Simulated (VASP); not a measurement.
Given:

```xyz
2
Lattice="1.7619 -3.0518 0.0000 1.7619 3.0518 0.0000 0.0000 0.0000 5.6455" Properties=species:S:1:pos:R:3 pbc="T T T"
Tl     1.7619     1.0173     1.4114
Tl     1.7619    -1.0173     4.2341
```

All values below come from PBE GGA with D4 dispersion, VASP's PBE PAW potentials (set 64) (plane waves; VASP). Run with 520 eV cut-off, 12×12×7 Γ-centred mesh, first-order Methfessel-Paxton smearing of 0.10 eV, potentials Tl_d.

**Question.** The ions and cell shape at fixed volume are relaxed. Predict the relaxed structure.

**Answer.** 
```xyz
2
Lattice="1.7897 -3.0999 0.0000 1.7897 3.0999 0.0000 0.0000 0.0000 5.4714" Properties=species:S:1:pos:R:3 pbc="T T T"
Tl     1.7897     1.0333     1.3679
Tl     1.7897    -1.0333     4.1036
```
Space group P6_3/mmc (194), at a tolerance of 0.03 Å.

**Question.** How much energy does the relaxation gain?

**Answer.** The energy (σ→0) changes by -5.2 meV/atom, in 3 ionic steps.

The compound is Tl in the hcp structure. This cell is one point of a volume scan, at 1.03 of the reference volume. Symmetry was kept, so distortions that lower it aren't found.
